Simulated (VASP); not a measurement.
Given:

```
CELL_PARAMETERS angstrom
      3.55034     0.00000     0.00000
      0.00000     5.02095     0.00000
      0.00000     0.00000    25.47666
ATOMIC_POSITIONS crystal
  Hf 0.00000 0.00000 0.32580
  Hf 0.50000 0.50000 0.39548
  Hf 0.00000 0.00000 0.46516
  Hf 0.50000 0.50000 0.53484
  Hf 0.00000 0.00000 0.60452
  Hf 0.50000 0.50000 0.67420
  O  0.50000 0.25000 0.32580
  O  0.00000 0.25000 0.39548
  O  0.00000 0.75000 0.39548
  O  0.50000 0.75000 0.32580
  O  0.50000 0.25000 0.46516
  O  0.00000 0.25000 0.53484
  O  0.00000 0.75000 0.53484
  O  0.50000 0.75000 0.46516
  O  0.50000 0.25000 0.60452
  O  0.00000 0.25000 0.67420
  O  0.00000 0.75000 0.67420
  O  0.50000 0.75000 0.60452
```

Level of theory: PBEsol GGA, VASP's PBE PAW potentials (set 64) (plane waves; VASP). Settings: PREC = Normal, LREAL = Auto, EDIFF = 1E-5, 450 eV cut-off, 6×4×1 Γ-centred mesh, Gaussian smearing of 0.050 eV, potentials Hf_pv O.

Q: The ions are relaxed. Give the cell that the relaxation ends in.

A: 
```
CELL_PARAMETERS angstrom
      3.55034     0.00000     0.00000
      0.00000     5.02095     0.00000
      0.00000     0.00000    25.47666
ATOMIC_POSITIONS crystal
  Hf 0.00000 0.00000 0.33502
  Hf 0.50000 0.50000 0.38707
  Hf 0.00000 0.00000 0.47017
  Hf 0.50000 0.50000 0.52983
  Hf 0.00000 0.00000 0.61293
  Hf 0.50000 0.50000 0.66498
  O  0.50000 0.24007 0.32415
  O  0.00000 0.25335 0.39563
  O  0.00000 0.74665 0.39563
  O  0.50000 0.75993 0.32415
  O  0.50000 0.24818 0.46467
  O  0.00000 0.25182 0.53533
  O  0.00000 0.74818 0.53533
  O  0.50000 0.75182 0.46467
  O  0.50000 0.24665 0.60437
  O  0.00000 0.25993 0.67585
  O  0.00000 0.74007 0.67585
  O  0.50000 0.75335 0.60437
```

Q: How much energy does the relaxation gain?

A: The energy (σ→0) changes by -93.3 meV/atom, in 12 ionic steps.

The cell is a thin slab with vacuum, built from HfO2 (fluorite, the high-temperature cubic form, which is unstable at 0 K; the monoclinic form is the stable one): (110) face.
